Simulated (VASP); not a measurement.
A run of VASP 6.6.1 is set up as follows.

File INCAR:

```
SYSTEM = LuTeCl
PREC = Accurate ; ENCUT = 520
EDIFF = 1E-6 ; ISMEAR = 0
SIGMA = 0.1 ; LREAL = .False.
LASPH = .True. ; NELM = 80
ALGO = Fast ; ISIF = 2
LWAVE = .False. ; LCHARG = .False.
LDIPOL = .True. ; IDIPOL = 3
DIPOL = 0.5 0.5 0.500 ; GGA = PE
IVDW = 12 ; NBANDS = 26
```

File KPOINTS:

```
regular mesh
0
Gamma
  6 6 1
  0 0 0
```

The input POSCAR:

```
LuTeCl
1.0
    3.9659558400      0.0000000000      0.0000000000
   -1.9829779200      3.4346185077      0.0000000000
    0.0000000000      0.0000000000     32.0000000000
Lu Te Cl
1 1 1
Direct
    0.0000000000      0.0000000000      0.5000000000
    0.3333333333      0.6666666667      0.5570016729
    0.3333333333      0.6666666667      0.4429983271
```

Potentials or basis: VASP PAW PBE potentials, release 64 (Lu, Te, Cl).

Run with:

```console
$ cat potpaw_PBE.64/Lu/POTCAR potpaw_PBE.64/Te/POTCAR potpaw_PBE.64/Cl/POTCAR > POTCAR
$ mpirun -np 1 vasp_std > vasp.out
```

(1) Estimate the band gap on the k mesh.

(2) What does it give for the dispersion energy per atom?

(3) Estimate the largest force.

Results:

(1) 1.09 eV, indirect (least direct gap 1.60 eV).

(2) -0.216 eV.

(3) 0.618 eV/Å.

Caveat: spin-orbit coupling is left out, which moves the levels of the heavy elements.

Cost: the PBE+D3(BJ) single point behind this (3 atoms in its input) took 2.1 min (wall time) on one MPI rank of Intel Xeon 6975P-C (Granite Rapids). The host was shared with other jobs, which can slow a run.
